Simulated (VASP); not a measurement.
# CmRuC2 (Amm2) in VASP: relaxation of shape and atoms at fixed volume with PBEsol

Aim: the relaxation of shape and atoms at fixed volume of CmRuC2 with PBEsol.

All numbers are computed with VASP 6.6.1; they aren't measurements. Logs are shortened: lines on timing, memory, paths and dates and some standing lists are left out, and cuts for length are marked.

## Step 1: The structure

It takes space group Amm2 (No. 38, orthorhombic). Conventional cell: a = 4.036 Å, b = 4.742 Å, c = 6.419 Å, α = 90.00°, β = 90.00°, γ = 90.00°. Cm (site symmetry mm2) has 8 C at 2.85 to 2.92 Å and 6 Ru at 3.19 to 3.20 Å as nearest neighbours. Ru (site symmetry mm2) is surrounded by 4 C at 1.99 to 2.20 Å. Around C (site symmetry m) lie 1 C at 1.47 Å.

The cell comes from a database or a generator and needn't be the stable form of this composition.

## Step 2: Relaxation of shape and atoms at fixed volume, PBEsol, collinear spin, typed start

Contents of INCAR:

```
SYSTEM = CmRuC2
PREC     = Accurate       ! precision mode
ENCUT    = 600            ! plane-wave cutoff, eV
EDIFF    = 1E-6           ! SCF threshold, eV
ISMEAR   = 0              ! smearing method
SIGMA    = 0.05           ! smearing width, eV
LREAL    = .FALSE.        ! projectors in reciprocal space
LASPH    = .TRUE.         ! aspherical terms in the spheres
NELM     = 150            ! most SCF steps
ALGO     = Normal         ! electronic algorithm
ISIF     = 4              ! what is computed and relaxed
LWAVE    = .FALSE.        ! write WAVECAR
LCHARG   = .FALSE.        ! write CHGCAR
ISPIN    = 2              ! spin polarisation
MAGMOM   = 7.24 0 0 0     ! initial moments
LORBIT   = 11             ! projections on sites
LMAXMIX  = 6              ! l up to which the mixer works
GGA      = PS             ! functional
IBRION   = 2              ! ionic algorithm
NSW      = 60             ! ionic steps
EDIFFG   = -0.04          ! ionic threshold
```

Contents of KPOINTS:

```
regular mesh
0
G
  6 6 6
  0 0 0
```

Contents of POSCAR:

```
CmRuC2
1.0
    4.0363606172      0.0000000000      0.0000000000
    0.0000000000      2.3707759392      3.2092973062
    0.0000000000     -2.3707759392      3.2092973062
Cm Ru C
1 1 2
Direct
    0.0000000000      0.0000000000      0.0000000000
    0.5000000000      0.3856000000      0.3856000000
    0.5000000000      0.5536000000      0.8636000000
    0.5000000000      0.8636000000      0.5536000000
```

Potentials or basis: VASP PAW PBE potentials, release 64 (Cm, Ru_pv, C).

Launch:

```sh
$ cat potpaw_PBE.64/Cm/POTCAR potpaw_PBE.64/Ru_pv/POTCAR potpaw_PBE.64/C/POTCAR > POTCAR
$ mpirun -np 1 vasp_std > vasp.out
```

OUTCAR:

```text
SYSTEM = CmRuC2
   PREC = Accurate
   ENCUT = 600
   EDIFF = 1E-6
   ISMEAR = 0
   LREAL = .FALSE.
   LASPH = .TRUE.
   NELM = 150
   ISIF = 4
   ISPIN = 2
   LORBIT = 11
   GGA = PS
   IBRION = 2
   NSW = 60
   EDIFFG = -0.04

 ion  position               nearest neighbor table
   1  0.000  0.000  0.000-   2 3.19   2 3.19   2 3.20   2 3.20   2 3.20   2 3.20
   2  0.500  0.386  0.386-   3 1.99   4 1.99   3 2.20   4 2.20   1 3.19   1 3.19   1 3.20   1 3.20
                             1 3.20   1 3.20
   3  0.500  0.554  0.864-   4 1.47   2 1.99   2 2.20
   4  0.500  0.864  0.554-   3 1.47   2 1.99   2 2.20

  LATTYP: Found a base centered orthorhombic cell.
 ALAT       =     4.7415518784
 B/A-ratio  =     1.3536906855
 C/A-ratio  =     0.8512741652

  Lattice vectors:

 A1 = (   0.0000000000,   2.3707759392,  -3.2092973062)
 A2 = (   0.0000000000,   2.3707759392,   3.2092973062)
 A3 = (   4.0363606172,   0.0000000000,   0.0000000000)

Analysis of symmetry for initial positions (statically):
=====================================================================
 Subroutine PRICEL returns:
 Original cell was already a primitive cell.

 Routine SETGRP: Setting up the symmetry group for a
 base centered orthorhombic supercell.

 Subroutine GETGRP returns: Found  4 space group operations
 (whereof  4 operations were pure point group operations)
 out of a pool of  8 trial point group operations.

The static configuration has the point symmetry C_2v.

Analysis of symmetry for dynamics (positions and initial velocities):
=====================================================================
 Subroutine PRICEL returns:
 Original cell was already a primitive cell.

 Routine SETGRP: Setting up the symmetry group for a
 base centered orthorhombic supercell.

 Subroutine GETGRP returns: Found  4 space group operations
 (whereof  4 operations were pure point group operations)
 out of a pool of  8 trial point group operations.

The dynamic configuration has the point symmetry C_2v.

Analysis of structural, dynamic, and magnetic symmetry:
=====================================================================
 Subroutine PRICEL returns:
 Original cell was already a primitive cell.

 Routine SETGRP: Setting up the symmetry group for a
 base centered orthorhombic supercell.

 Subroutine GETGRP returns: Found  4 space group operations
 (whereof  4 operations were pure point group operations)
 out of a pool of  8 trial point group operations.

[... 139 lines left out ...]
  volume of cell :       61.42
 maximum number of plane-waves:      2070
   NGX = 17   NGY = 15   NGZ = 15

--------------------------------------- Ionic step        1  -------------------------------------------

 number of electron      40.0000002 magnetization       6.8300827

 Free energy of the ion-electron system (eV)
  ---------------------------------------------------
  ext. energy  EPLUGINS =         0.00000000
  ---------------------------------------------------
  free energy    TOTEN  =       -47.41290339 eV

  energy without entropy =      -47.41094444  energy(sigma->0) =      -47.41192391

------------------------ aborting loop because EDIFF is reached ----------------------------------------

  FORCE on cell =-STRESS in cart. coord.  units (eV):
  Direction    XX          YY          ZZ          XY          YZ          ZX
  --------------------------------------------------------------------------------------
  -------------------------------------------------------------------------------------
  Total       -5.3933281     -6.5876460     -7.0742509      0.0000000      0.0000000      0.0000000
  in kB     -140.6847450   -171.8384783   -184.5315462      0.0000000      0.0000000      0.0000000
  external PRESSURE =    -165.6849232 kB  Pullay stress =       0.0000000 kB
[... 95 lines left out ...]
  FREE ENERGIE OF THE ION-ELECTRON SYSTEM (eV)
  ---------------------------------------------------
  free  energy   TOTEN  =       -47.4956611198 eV

  energy  without entropy=      -47.4940104180  energy(sigma->0) =      -47.49483577

[... ionic steps 4 to 7 ...]

--------------------------------------- Ionic step        8  -------------------------------------------

 number of electron      40.0000000 magnetization       6.8515224

------------------------ aborting loop because EDIFF is reached ----------------------------------------
[... 71 lines left out ...]
--------------------------------------- Ionic step       10  -------------------------------------------

 number of electron      40.0000000 magnetization       6.8535705

 Free energy of the ion-electron system (eV)
  ---------------------------------------------------
  ext. energy  EPLUGINS =         0.00000000
  ---------------------------------------------------
  free energy    TOTEN  =       -47.51862544 eV

  energy without entropy =      -47.51727877  energy(sigma->0) =      -47.51795210

 E-fermi :   8.9138     XC(G=0): -11.8130

 val. band max:        8.8931387410   @ k =   0.1667   0.5000   0.5000
 cond. band min:       8.9177832647   @ k =   0.0000  -0.3333   0.1667
 fundamental gap:      0.0246445237
 Fermi energy:         8.9137966532

 spin component 1

 k-point     1 :       0.0000    0.0000    0.0000
  band No.  band energies     occupation
      1     -43.0445      1.00000
      2     -33.7975      1.00000
      3     -33.7956      1.00000
      4     -33.3219      1.00000
      5     -12.8151      1.00000
      6     -12.8069      1.00000
[... 733 lines left out ...]
     27      12.5331      0.00000
     28      12.7439      0.00000

 [... further k-points ...]

 spin component 2

 k-point     1 :       0.0000    0.0000    0.0000
  band No.  band energies     occupation
      1     -39.4261      1.00000
      2     -33.8385      1.00000
      3     -33.8330      1.00000
      4     -33.3719      1.00000
      5     -10.2119      1.00000
      6     -10.1719      1.00000
[... 766 lines left out ...]
  FREE ENERGIE OF THE ION-ELECTRON SYSTEM (eV)
  ---------------------------------------------------
  free  energy   TOTEN  =       -47.5186254427 eV

  energy  without entropy=      -47.5172787665  energy(sigma->0) =      -47.51795210

 reached required accuracy - stopping structural energy minimisation

 total charge

# of ion       s       p       d       f       tot
--------------------------------------------------
    1        2.144   6.225   0.643   7.044  16.055
    2        0.378   6.295   6.085   0.000  12.758
    3        0.863   1.527   0.000   0.000   2.389
    4        0.863   1.527   0.000   0.000   2.389
--------------------------------------------------
tot          4.247  15.572   6.728   7.044  33.591

 magnetization (x)

# of ion       s       p       d       f       tot
--------------------------------------------------
    1        0.022  -0.103   0.119   6.625   6.662
    2       -0.006   0.002  -0.058   0.000  -0.062
    3       -0.003  -0.016   0.000   0.000  -0.019
    4       -0.003  -0.016   0.000   0.000  -0.019
--------------------------------------------------
tot          0.010  -0.132   0.061   6.625   6.563
```

OSZICAR:

```text
N       E                     dE             d eps       ncg     rms          rms(c)
DAV:   1     0.393207084822E+03    0.39321E+03   -0.21328E+04  5936   0.200E+03
DAV:   2    -0.247733622032E+01   -0.39568E+03   -0.38273E+03  6068   0.463E+02
[... 120 lines left out ...]
DAV:   2    -0.475186830856E+02   -0.68647E-03   -0.85313E-03  7072   0.704E-01    0.135E-01
DAV:   3    -0.475186563508E+02    0.26735E-04   -0.27611E-04  8704   0.111E-01    0.628E-02
DAV:   4    -0.475186294206E+02    0.26930E-04   -0.57452E-05  8288   0.760E-02    0.312E-02
DAV:   5    -0.475186274031E+02    0.20175E-05   -0.33076E-05  8272   0.626E-02    0.189E-02
DAV:   6    -0.475186253966E+02    0.20065E-05   -0.85477E-06  8140   0.305E-02    0.673E-03
DAV:   7    -0.475186254427E+02   -0.46113E-07   -0.62466E-07  3508   0.548E-03
  10 F= -.47518625E+02 E0= -.47517952E+02  d E =-.265765E-03  mag=     6.8536
```

CONTCAR:

```text
CmRuC2
   1.00000000000000
     4.0673477853079127    0.0000000000000000    0.0000000000000000
     0.0000000000000000    2.4161162007904111    3.1250811275385275
     0.0000000000000000   -2.4161162007904111    3.1250811275385275
  Cm              Ru              C
     1     1     2
Direct
     0.0000000000000000    0.0019191734446803    0.0019191734446803
     0.5000000000000000    0.3824440476544309    0.3824440476544309
     0.5000000000000000    0.5642624060401380    0.8541743728607484
     0.5000000000000000    0.8541743728607484    0.5642624060401380

  0.00000000E+00  0.00000000E+00  0.00000000E+00
  0.00000000E+00  0.00000000E+00  0.00000000E+00
  0.00000000E+00  0.00000000E+00  0.00000000E+00
  0.00000000E+00  0.00000000E+00  0.00000000E+00
```

Wall time 13 min (1 thread of Intel Xeon Platinum 8488C (Sapphire Rapids), shared host); peak memory 0.37 GiB.

What came out:

```yaml
Free_energy: -47.5186 eV
Energy_gained_by_relaxing: 26.4 meV/atom
Ionic_steps: 10
Pressure_after_relaxing: -14.6 GPa
Largest_force_after_relaxing: 0.018 eV/Å
Band_gap_on_the_k_mesh: none (metal or under the smearing width)
Net_moment: 6.85 μB per cell
Site_moments: Cm +6.66; Ru -0.06; C -0.02 μB
Valence_electrons_inside_the_program's_atomic_spheres: Cm 16.05; Ru 12.76; C 2.39
```

Forces in eV/Å, atoms in the order of the input:
```
Cm   0.000  0.000  0.018
Ru   0.000  0.000 -0.006
C    0.000  0.012 -0.006
C    0.000 -0.012 -0.006
```

The path:
```
step  energy change (eV)  largest force (eV/Å)  pressure (GPa)  volume (Å³)
   1              0.0000                1.9887          -16.57        61.42
   2              0.2507                5.9793           -8.05        61.42
   3             -0.0828                0.1214          -14.51        61.42
   4             -0.0828                0.1087          -14.56        61.42
   5             -0.0972                0.2494          -14.91        61.42
   6             -0.1000                0.3349          -15.12        61.42
   7             -0.1053                0.0970          -14.67        61.42
   8             -0.1055                0.1119          -14.58        61.42
   9             -0.1049                0.2309          -14.79        61.42
  10             -0.1057                0.0184          -14.64        61.42
```

Final structure:
```yaml
crystal:
  lattice:
    - [4.06735, 0.00000, 0.00000]
    - [0.00000, 2.41612, 3.12508]
    - [0.00000, -2.41612, 3.12508]
  atoms:
    - { symbol: Cm, position: [0.00000, 0.00192, 0.00192] }
    - { symbol: Ru, position: [0.50000, 0.38244, 0.38244] }
    - { symbol: C, position: [0.50000, 0.56426, 0.85417] }
    - { symbol: C, position: [0.50000, 0.85417, 0.56426] }
```

Levels at points of the mesh, in eV from the Fermi level:
Spin up:
| k point | band 21 | band 22 | band 23 | band 24 | band 25 | band 26 |
| --- | --- | --- | --- | --- | --- | --- |
| (0.00, 0.00, 0.00) | -1.59 | -1.06 | -0.65 | 0.68 | 1.54 | 2.08 |
| (0.50, 0.00, 0.00) | -1.78 | -1.31 | -0.38 | 0.62 | 1.03 | 1.98 |
| (0.00, 0.50, 0.00) | -1.98 | -1.82 | -0.73 | 0.40 | 0.89 | 1.83 |
| (0.50, 0.50, 0.00) | -1.86 | -1.67 | -0.70 | 0.26 | 0.32 | 3.25 |
| (0.00, 0.50, 0.50) | -2.44 | -2.25 | -1.13 | 0.38 | 2.26 | 3.15 |
| (0.50, 0.50, 0.50) | -2.21 | -1.30 | -0.67 | -0.40 | -0.28 | 3.54 |
Spin down:
```csv
k point,band 14,band 15,band 16,band 17,band 18,band 19,band 20,band 21
"(0.00, 0.00, 0.00)",-2.20,-1.60,-1.03,0.71,0.75,1.10,1.23,1.25
"(0.50, 0.00, 0.00)",-1.93,-1.48,-0.71,0.60,0.62,0.65,1.18,1.24
"(0.00, 0.50, 0.00)",-2.23,-2.04,-1.10,0.16,0.87,0.95,1.12,1.23
"(0.50, 0.50, 0.00)",-1.93,-1.60,-0.78,-0.03,0.44,0.91,1.05,1.12
"(0.00, 0.50, 0.50)",-2.80,-2.54,-1.35,0.06,1.00,1.08,1.14,1.26
"(0.50, 0.50, 0.50)",-2.68,-1.30,-0.69,-0.47,0.20,0.93,1.04,1.08
```

Caveat: the magnetic or orbital state may not be the lowest; the PAW data sets were made with another functional, which shifts forces and pressure a little; spin-orbit coupling is left out, which moves the levels of the heavy elements. The state reached can hang on the start; a lower one may exist.
